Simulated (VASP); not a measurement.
Consider the following.

```
CaTe
1.0
    0.00000     3.15104     3.15104
    3.15104     0.00000     3.15104
    3.15104     3.15104     0.00000
Ca Te
1 1
Direct
  0.00000   0.00000   0.00000
  0.50000   0.50000   0.50000
```

Method: PBEsol GGA, VASP's PBE PAW potentials (set 64) (plane waves; VASP). Settings: 400 eV cut-off, Gaussian smearing of 0.050 eV, potentials Ca_sv Te.

Unless said otherwise, spin-orbit coupling is left out, though it shifts the bands of the heavy elements here.

### Question
Give the energies of bands 6 to 11 at the high-symmetry points, in eV from the valence-band maximum.

### Answer

```tsv
band	Γ	X	U	L	W
6	0.00	-2.87	-2.58	-3.56	-2.28
7	0.00	-1.14	-2.33	-1.25	-2.28
8	0.00	-1.14	-1.25	-1.25	-1.89
9	2.88	1.35	2.47	3.59	3.62
10	2.88	3.43	4.36	4.47	3.62
11	2.88	4.08	4.69	4.49	3.88
```

The gap is indirect, 1.35 eV, from the valence maximum at Γ to the conduction minimum at X.

The structure was generated: CaTe was put into the rock salt type (Fm-3m), which need not be its known phase. It was relaxed first, which changed the volume by -20 %.
